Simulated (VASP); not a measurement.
Given:

```xyz
10
Lattice="2.5689 1.4832 4.6043 -2.5689 1.4832 4.6043 0.0000 -2.9664 4.6043" Properties=species:S:1:pos:R:3 pbc="T T T"
Li     0.0000     0.0000     9.9014
Li     0.0000     0.0000     2.9949
Ta     0.0000     0.0000     0.0101
Ta     0.0000     0.0000     6.9166
O      1.0023     1.3248     5.9592
O     -1.6485     0.2056     5.9592
O      0.6462    -1.5304     5.9592
O     -0.6462     1.4360     8.2613
O      1.5667    -0.1583     8.2613
O     -0.9205    -1.2776     8.2613
```

Method: r2SCAN meta-GGA, VASP's PBE PAW potentials (set 64) (plane waves; VASP). Numerical set-up: 520 eV cut-off, 6×6×6 Γ-centred mesh, tetrahedra with Blöchl corrections, potentials Li_sv Ta_pv O.

Unless said otherwise, spin-orbit coupling is left out, though it shifts the bands of the heavy elements here.

Give the energies of bands 24 to 37 at the high-symmetry points, in eV from the valence-band maximum.

```csv
band,Γ,T,H2,L,S0,F
24,-1.34,-2.75,-1.84,-2.50,-1.90,-1.95
25,-0.80,-2.63,-1.54,-2.20,-1.49,-1.47
26,-0.66,-2.63,-1.54,-2.20,-1.36,-1.31
27,-0.66,-0.74,-1.04,-0.40,-1.10,-1.14
28,-0.50,-0.74,-1.04,-0.40,-0.88,-1.03
29,-0.50,-0.29,-0.70,-0.35,-0.84,-0.92
30,-0.35,-0.29,-0.70,-0.35,-0.51,-0.56
31,-0.02,-0.29,-0.31,-0.24,-0.44,-0.45
32,-0.02,-0.29,-0.31,-0.24,-0.15,-0.26
33,4.29,5.68,4.82,5.06,4.47,4.34
34,4.29,5.68,4.82,5.06,4.99,4.95
35,4.62,5.94,5.67,5.76,5.65,5.53
36,6.27,5.94,5.67,5.76,5.72,5.66
37,6.27,5.94,6.43,5.98,6.38,6.41
```

The gap is indirect, 4.29 eV, from the valence maximum at (0.17, 0.17, 0.17) to the conduction minimum at Γ.

The structure comes from a computed database's LiTaO3 entry (R3c); how it stands against other phases isn't given here. It was relaxed first.
